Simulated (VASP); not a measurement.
Input:

```
Be2C
1.0
    0.00000     2.16408     2.16408
    2.16408     0.00000     2.16408
    2.16408     2.16408     0.00000
Be C
2 1
Cartesian
  1.08204   1.08204   1.08204
  3.24612   3.24612   3.24612
  0.00000   0.00000   0.00000
```

All values below come from r2SCAN meta-GGA, VASP's PBE PAW potentials (set 64) (plane waves; VASP). Numerical set-up: 520 eV cut-off, 16×16×16 Γ-centred mesh, Gaussian smearing of 0.010 eV, potentials Be C.

### Question
Estimate the energy per atom (σ→0), band gap (on the k-mesh) with the smallest direct gap where there is one.

### Answer

```json
{
 "band gap (on the k-mesh)": "1.52 eV",
 "smallest direct gap (on the k-mesh)": "4.62 eV",
 "energy per atom (σ→0)": "-6.490 eV/atom"
}
```

The absolute energy has meaning only against runs of the same code, potentials and settings.

The compound is Be2C in the antifluorite structure. It was relaxed first.
